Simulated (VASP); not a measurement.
# Si (P6_3/mmc) in VASP: further runs

The runs below take Si through single point, relaxation of cell and atoms, with PBE.

Program: VASP 6.6.1. These are calculated values, not measurements. Logs are shortened: lines on timing, memory, paths and dates and some standing lists are left out, and cuts for length are marked.

### 1 The cell of the first run

It takes space group P6_3/mmc (No. 194, hexagonal). The conventional cell has a = 2.447 Å, b = 2.447 Å, c = 4.067 Å, α = 90.00°, β = 90.00°, γ = 120.00°. Si (site symmetry -6m2) has 12 Si at 2.45 to 2.48 Å within 3.2 Å.

### 2 Single point, PBE

INCAR reads:

```
ALGO = Normal
EDIFF = 1E-6
ENCUT = 520
GGA = PE
ISIF = 2
ISMEAR = -1
LASPH = T
LCHARG = F
LREAL = F
LWAVE = F
NBANDS = 11
NELM = 100
PREC = Accurate
SIGMA = 0.1
```

KPOINTS reads:

```
k-points
0
Gamma
  17 17 9
```

POSCAR reads:

```
Si
1.0
    2.4465905715      0.0000000000      0.0000000000
   -1.2232952857      2.1188095875      0.0000000000
    0.0000000000      0.0000000000      4.0667550491
Si
2
Direct
    0.3333333333      0.6666666667      0.2500000000
    0.6666666667      0.3333333333      0.7500000000
```

Potentials or basis: VASP PAW PBE potentials, release 64 (Si).

The run is started by

```sh
$ cat potpaw_PBE.64/Si/POTCAR > POTCAR
$ mpirun -np 1 vasp_std > vasp.out
```

OUTCAR:

```text
EDIFF = 1E-6
   ENCUT = 520
   GGA = PE
   ISIF = 2
   ISMEAR = -1
   LASPH = T
   LREAL = F
   NELM = 100
   PREC = Accurate

 ion  position               nearest neighbor table
   1  0.333  0.667  0.250-   2 2.48   2 2.48   2 2.48   2 2.48   2 2.48   2 2.48
   2  0.667  0.333  0.750-   1 2.48   1 2.48   1 2.48   1 2.48   1 2.48   1 2.48

  LATTYP: Found a hexagonal cell.
 ALAT       =     2.4465905715
 C/A-ratio  =     1.6622131616

  Lattice vectors:

 A1 = (   2.4465905715,   0.0000000000,   0.0000000000)
 A2 = (  -1.2232952857,   2.1188095875,   0.0000000000)
 A3 = (   0.0000000000,   0.0000000000,   4.0667550491)

Analysis of symmetry for initial positions (statically):
=====================================================================
 Subroutine PRICEL returns:
 Original cell was already a primitive cell.

 Routine SETGRP: Setting up the symmetry group for a
 hexagonal supercell.

 Subroutine GETGRP returns: Found 24 space group operations
 (whereof 12 operations were pure point group operations)
 out of a pool of 24 trial point group operations.

The static configuration has the point symmetry D_3d.
 The point group associated with its full space group is D_6h.

Analysis of symmetry for dynamics (positions and initial velocities):
=====================================================================
 Subroutine PRICEL returns:
 Original cell was already a primitive cell.

 Routine SETGRP: Setting up the symmetry group for a
 hexagonal supercell.

 Subroutine GETGRP returns: Found 24 space group operations
 (whereof 12 operations were pure point group operations)
 out of a pool of 24 trial point group operations.

The dynamic configuration has the point symmetry D_3d.
 The point group associated with its full space group is D_6h.

 Subroutine INISYM returns: Found 24 space group operations
 (whereof 12 operations are pure point group operations),
 and found     1 'primitive' translations

----------------------------------------------------------------------------------------

                                     Primitive cell

  volume of cell :      21.0815

  direct lattice vectors                    reciprocal lattice vectors
     2.446590571  0.000000000  0.000000000     0.408732058  0.235981564  0.000000000
    -1.223295286  2.118809587  0.000000000     0.000000000  0.471963128  0.000000000
     0.000000000  0.000000000  4.066755049     0.000000000  0.000000000  0.245896295

  length of vectors
     2.446590571  2.446590571  4.066755049     0.471963128  0.471963128  0.245896295

  position of ions in fractional coordinates (direct lattice)
     0.333333333  0.666666667  0.250000000
     0.666666667  0.333333333  0.750000000

  ion indices of the primitive-cell ions
   primitive index   ion index
                 1           1
                 2           2

----------------------------------------------------------------------------------------

 KPOINTS: k-points

Automatic generation of k-mesh.
 Grid dimensions read from file:
 generate k-points for:   17   17    9

 Generating k-lattice:

  Cartesian coordinates                     Fractional coordinates (reciprocal lattice)
     0.024043062  0.013881268  0.000000000     0.058823529 -0.000000000  0.000000000
     0.000000000  0.027762537  0.000000000     0.000000000  0.058823529  0.000000000
     0.000000000  0.000000000  0.027321811     0.000000000  0.000000000  0.111111111

  Length of vectors
     0.027762537  0.027762537  0.027321811

  Shift w.r.t. Gamma in fractional coordinates (k-lattice)
     0.000000000  0.000000000  0.000000000

 Subroutine IBZKPT returns following result:
 ===========================================

 Found    165 irreducible k-points:

 Following reciprocal coordinates:
            Coordinates               Weight
  0.000000  0.000000  0.000000      1.000000
  0.058824  0.000000  0.000000      6.000000
  0.117647  0.000000  0.000000      6.000000
  0.176471  0.000000  0.000000      6.000000
  0.235294  0.000000  0.000000      6.000000
  0.294118  0.000000  0.000000      6.000000
[... 16 lines left out ...]
  0.411765  0.117647  0.000000     12.000000
  0.176471  0.176471  0.000000      6.000000
 [... further k-points ...]
   k-points           NKPTS =    165   k-points in BZ     NKDIM =    165   number of bands    NBANDS=     11
   number of dos      NEDOS =    301   number of ions     NIONS =      2
   total plane-waves  NPLWV =   9720
   dimension x,y,z NGX =    18 NGY =   18 NGZ =   30
   dimension x,y,z NGXF=    36 NGYF=   36 NGZF=   60
   ions per type =               2
   NGX,Y,Z   is equivalent  to a cutoff of  12.23, 12.23, 12.26 a.u.
   NGXF,Y,Z  is equivalent  to a cutoff of  24.46, 24.46, 24.53 a.u.
 SYSTEM =  unknown system
   PREC   = accura    normal or accurate (medium, high low for compatibility)
   ISTART =      0    job   : 0-new  1-cont  2-samecut
   ICHARG =      2    charge: 1-file 2-atom 10-const
   ISPIN  =      1    spin polarized calculation?
   LNONCOLLINEAR =      F non collinear calculations
   LSORBIT =      F    spin-orbit coupling
   LASPH  =      T    aspherical Exc in radial PAW
   ENCUT  =  520.0 eV  38.22 Ry    6.18 a.u.   4.55  4.55  7.56*2*pi/ulx,y,z
   NELM   =    100;   NELMIN=  2; NELMDL= -5     # of ELM steps
   EDIFF  = 0.1E-05   stopping-criterion for ELM
   LREAL  =      F    real-space projection
   EDIFFG = 0.1E-04   stopping-criterion for IOM
   NSW    =      0    number of steps for IOM
   IBRION =     -1    ionic relax: 0-MD 1-quasi-New 2-CG
   NFREE  =      0    steps in history (QN), initial steepest desc. (CG)
   ISIF   =      2    stress and relaxation
   ISYM   =      2    0-nonsym 1-usesym 2-fastsym
   POTIM  = 0.5000    time-step for ionic-motion
   TEBEG  =    0.0;   TEEND  =   0.0 temperature during run
   PSTRESS=    0.0 pullay stress
   NELECT =       8.0000    total number of electrons
   NUPDOWN=      -1.0000    fix difference up-down
   EMIN   =  10.00;   EMAX   =-10.00  energy-range for DOS
   EFERMI =   0.00;   METHOD = LEGACY
   ISMEAR =    -1;   SIGMA  =   0.10  broadening in eV -4-tet -1-fermi 0-gaus
   EFERMI_NEDOS =   21; number of points for ismear=-14 and -15
   IALGO  =     38    algorithm
   IMIX   =      4    mixing-type and parameters
     AMIX     =   0.40;   BMIX     =  1.00
     AMIX_MAG =   1.60;   BMIX_MAG =  1.00
  volume/ion in A,a.u.               =      10.54        71.13
  Fermi-wavevector in a.u.,A,eV,Ry     =   1.185235  2.239769 19.113215  1.404782
  Thomas-Fermi vector in A             =   2.321433
   LORBIT       =      0    0 simple, 1 ext, 2 COOP (PROOUT), +10 PAW based schemes
   GGA     = PE    functional components
   LHFCALC =     F    Hartree Fock is set to
   AEXX    =    0.0000 exact exchange contribution
   IVDW    =     0    specifies the selected vdW correction
   LEPSILON=     F    determine dielectric tensor
   LRPA    =     F    only Hartree local field effects (RPA)
 non-spin polarized calculation
  energy-cutoff  :      520.00
  volume of cell :       21.08
 maximum number of plane-waves:       586
   NGX =  9   NGY =  9   NGZ = 15

 number of electron       8.0000001 magnetization

 Free energy of the ion-electron system (eV)
  ---------------------------------------------------
  ext. energy  EPLUGINS =         0.00000000
  ---------------------------------------------------
  free energy    TOTEN  =        -8.87813288 eV

  energy without entropy =       -8.85789676  energy(sigma->0) =       -8.86801482

 E-fermi :  14.8509     XC(G=0): -12.5218

 val. band max:       14.8286785418   @ k =   0.3529   0.1765   0.4444
 cond. band min:      14.8626891107   @ k =   0.3529   0.0588   0.2222
 fundamental gap:      0.0340105690
 Fermi energy:        14.8509226136

 k-point     1 :       0.0000    0.0000    0.0000
  band No.  band energies     occupation
      1      -2.8049      2.00000
      2       5.6054      2.00000
      3       5.9370      2.00000
      4      26.0559      0.00000
      5      26.0559      0.00000
      6      26.4873      0.00000
      7      26.4873      0.00000
      8      27.2471      0.00000
      9      30.0261      0.00000
     10      31.0069      0.00000
     11      32.4150      0.00000

 k-point     2 :       0.0588    0.0000    0.0000
  band No.  band energies     occupation
      1      -2.6930      2.00000
      2       5.7095      2.00000
      3       6.0447      2.00000
      4      23.8444      0.00000
      5      24.7512      0.00000
      6      26.2411      0.00000
      7      27.9724      0.00000
      8      28.1949      0.00000
      9      29.9419      0.00000
     10      30.9304      0.00000
     11      31.4447      0.00000

 k-point     3 :       0.1176    0.0000    0.0000
  band No.  band energies     occupation
      1      -2.3578      2.00000
      2       6.0218      2.00000
      3       6.3660      2.00000
      4      20.9877      0.00000
      5      23.4418      0.00000
      6      25.2290      0.00000
      7      27.9043      0.00000
      8      28.4842      0.00000
      9      29.6697      0.00000
     10      29.8187      0.00000
     11      30.5028      0.00000

 k-point     4 :       0.1765    0.0000    0.0000
  band No.  band energies     occupation
      1      -1.8007      2.00000
      2       6.5423      2.00000
      3       6.8952      2.00000
      4      18.1525      0.00000
      5      22.3179      0.00000
      6      23.9129      0.00000
      7      25.8597      0.00000
      8      26.1719      0.00000
      9      29.2441      0.00000
     10      29.8772      0.00000
     11      30.0729      0.00000
[... 239 lines left out ...]
 k-point    22 :       0.3529    0.1176    0.0000
  band No.  band energies     occupation
      1       2.9091      2.00000
      2       8.1920      2.00000
      3      10.9881      2.00000
      4      11.6658      2.00000
      5      15.1903      0.06499
      6      16.4426      0.00000
      7      17.6942      0.00000
      8      23.6903      0.00000
      9      23.8398      0.00000
     10      26.2958      0.00000
     11      32.6882      0.00000

 k-point    23 :       0.4118    0.1176    0.0000
  band No.  band energies     occupation
      1       4.5127      2.00000
      2       6.3029      2.00000
      3      12.4310      2.00000
      4      12.9251      2.00000
      5      14.2454      1.99532
      6      14.5956      1.85552
      7      16.7275      0.00000
      8      23.4675      0.00000
      9      23.6637      0.00000
     10      26.1175      0.00000
     11      32.7055      0.00000

 k-point    24 :       0.1765    0.1765    0.0000
  band No.  band energies     occupation
      1       0.1888      2.00000
      2       8.4140      2.00000
      3       8.7054      2.00000
      4      14.6473      1.76900
      5      15.0128      0.33083
      6      21.8207      0.00000
      7      22.4352      0.00000
      8      23.5434      0.00000
      9      23.7321      0.00000
     10      29.3858      0.00000
     11      30.7396      0.00000

 [... further k-points ...]
[... 5 lines left out ...]
  --------------------------------------------------------------------------------------
  -------------------------------------------------------------------------------------
  Total        7.1958415      7.1958415      7.2044625      0.0000000      0.0000000      0.0000000
  in kB      546.8786032    546.8786032    547.5337868      0.0000000      0.0000000      0.0000000
  external PRESSURE =     547.0969977 kB  Pullay stress =       0.0000000 kB

 VOLUME and BASIS-vectors are now :
 -----------------------------------------------------------------------------
  energy-cutoff  :      520.00
  volume of cell :       21.08
      direct lattice vectors                 reciprocal lattice vectors
     2.446590571  0.000000000  0.000000000     0.408732058  0.235981564  0.000000000
    -1.223295286  2.118809587  0.000000000     0.000000000  0.471963128  0.000000000
     0.000000000  0.000000000  4.066755049     0.000000000  0.000000000  0.245896295

 POSITION                                       TOTAL-FORCE (eV/Angst)
 -----------------------------------------------------------------------------------
     -0.00000      1.41254      1.01669        -0.000000      0.000000      0.000000
      1.22330      0.70627      3.05007         0.000000     -0.000000      0.000000
 -----------------------------------------------------------------------------------
    total drift:                               -0.000000      0.000000     -0.000000

  FREE ENERGIE OF THE ION-ELECTRON SYSTEM (eV)
  ---------------------------------------------------
  free  energy   TOTEN  =        -8.8781328767 eV

  energy  without entropy=       -8.8578967613  energy(sigma->0) =       -8.86801482
```

Wall time 18 s (1 thread of Intel Xeon 6975P-C, shared host); peak memory 0.14 GiB.

Results:

```
Free energy            : -8.8781 eV
Pressure               : 54.7 GPa
Band gap on the k mesh : zero (band 4 reaches 26.06 eV, above the bottom of band 5 at 11.21 eV)
```

Levels at points of the mesh, in eV from the Fermi level:
```csv
k point,band 1,band 2,band 3,band 4,band 5,band 6,band 7,band 8,band 9
"(0.00, 0.00, 0.00)",-17.66,-9.25,-8.91,11.20,11.20,11.64,11.64,12.40,15.18
```

### 3 Single point, PBE

INCAR reads:

```
SYSTEM = Si
PREC     = Accurate       ! precision mode
ENCUT    = 520            ! plane-wave cutoff, eV
EDIFF    = 1E-6           ! SCF threshold, eV
ISMEAR   = -1             ! smearing method
SIGMA    = 0.1            ! smearing width, eV
LREAL    = .FALSE.        ! projectors in reciprocal space
LASPH    = .TRUE.         ! aspherical terms in the spheres
NELM     = 80             ! most SCF steps
ALGO     = Normal         ! electronic algorithm
ISIF     = 2              ! what is computed and relaxed
LWAVE    = .FALSE.        ! write WAVECAR
LCHARG   = .TRUE.         ! write CHGCAR
GGA      = PE             ! functional
LELF     = .TRUE.         ! ELF
LVHAR    = .TRUE.       
NBANDS   = 11             ! bands
```

KPOINTS reads:

```
Automatic mesh
0
G
  17 17 9
  0 0 0
```

POSCAR reads:

```
Si
1.0
    2.4466617453      0.0000000000      0.0000000000
   -1.2233308726      2.1188712260      0.0000000000
    0.0000000000      0.0000000000      4.0668127751
Si
2
Direct
    0.3333333333      0.6666666667      0.2500000000
    0.6666666667      0.3333333333      0.7500000000
```

Potentials or basis: VASP PAW PBE potentials, release 64 (Si).

The run is started by

```sh
$ cat potpaw_PBE.64/Si/POTCAR > POTCAR
$ mpirun -np 1 vasp_std > vasp.out
```

Wall time 15 s (1 thread of Intel Xeon 6975P-C, shared host); peak memory 0.15 GiB.

The run converged. Its results:

- Free energy: -8.8787 eV
- Pressure: 54.7 GPa
- Band gap on the k mesh: zero (band 4 reaches 26.05 eV, above the bottom of band 5 at 11.21 eV)

Levels at points of the mesh, in eV from the Fermi level:
```
           k point  band 1  band 2  band 3  band 4  band 5  band 6  band 7  band 8  band 9
(0.00, 0.00, 0.00)  -17.66   -9.24   -8.91   11.20   11.20   11.64   11.64   12.40   15.17
```

### 4 Single point, PBE

INCAR reads:

```
SYSTEM = Si
PREC = Accurate ; ENCUT = 520
EDIFF = 1E-7 ; ISMEAR = -1
SIGMA = 0.1 ; LREAL = .False.
LASPH = .True. ; NELM = 60
ALGO = Normal ; ISIF = 2
LWAVE = .False. ; LCHARG = .False.
GGA = PE ; NBANDS = 16
```

KPOINTS reads:

```
Automatic mesh
0
Gamma
  12 12 4
  0 0 0
```

POSCAR reads:

```
Si
1.0
    3.7493817719      0.0000000000      0.0000000000
   -1.8746908860      3.2470598630      0.0000000000
    0.0000000000      0.0000000000      4.2983621483
Si
4
Direct
    0.0000000000      0.0000000000      0.2500000000
    0.0000000000      0.0000000000      0.7500000000
    0.3333333333      0.6666666667      0.2500000000
    0.6666666667      0.3333333333      0.7500000000
```

The run is started by

```sh
$ cat potpaw_PBE.64/Si/POTCAR > POTCAR
$ mpirun -np 1 vasp_std > vasp.out
```

It took 33 s on 1 thread of Intel Xeon 6975P-C, shared host; peak memory 0.17 GiB.

It converged, with:

```yaml
Free_energy: -16.9012 eV
Pressure: 54.8 GPa
Band_gap_on_the_k_mesh: zero (band 8 reaches 13.30 eV, above the bottom of band 9 at 9.18 eV)
```

Stress tensor (GPa, compression positive):
```
54.74  0.00  0.00
 0.00 54.74  0.00
 0.00  0.00 54.83
```

Levels at points of the mesh, in eV from the Fermi level:
```
           k point  band 6  band 7  band 8  band 9  band 10  band 11
(0.00, 0.00, 0.00)   -2.18   -2.18   -1.78    1.96     2.89     2.89
(0.50, 0.00, 0.00)   -5.23   -3.07   -2.09   -0.63     2.38     2.76
(0.00, 0.00, 0.50)   -2.68   -1.07   -1.07    0.94     0.94     0.94
(0.50, 0.00, 0.50)   -4.40   -2.20   -2.20    2.56     2.56     5.59
```

Caveat: the k points lie up to 0.37 Å⁻¹ apart.

(Part 1 of 2 ends here.)
